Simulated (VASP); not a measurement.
Here is the system:

```
CELL_PARAMETERS angstrom
      3.80773     0.00000     0.00000
      0.00000     3.80773     0.00000
      0.00000     0.00000     3.80773
ATOMIC_POSITIONS crystal
  W  0.00000 0.00000 0.00000
  O  0.00000 0.00000 0.50000
  O  0.50000 0.00000 0.00000
  O  0.00000 0.50000 0.00000
```

Computed with r2SCAN meta-GGA, VASP's PBE PAW potentials (set 64) (plane waves; VASP). Settings: 520 eV cut-off, 7×7×7 Γ-centred mesh, tetrahedra with Blöchl corrections, potentials W_sv O.

Unless said otherwise, spin-orbit coupling is left out, though it shifts the bands of the heavy elements here.

What does the run give for the energy per atom (σ→0), band gap (over mesh and band path) with the smallest direct gap where there is one?

```
Item                                                    Result
---------------------------------------------  ---------------
band gap (over mesh and band path)                     0.91 eV
smallest direct gap (over mesh and band path)          2.03 eV
energy per atom (σ→0)                          -19.563 eV/atom
```

The absolute energy has meaning only against runs of the same code, potentials and settings.

The structure comes from a computed database's WO3 entry (Pm-3m); how it stands against other phases isn't given here. It was relaxed first.
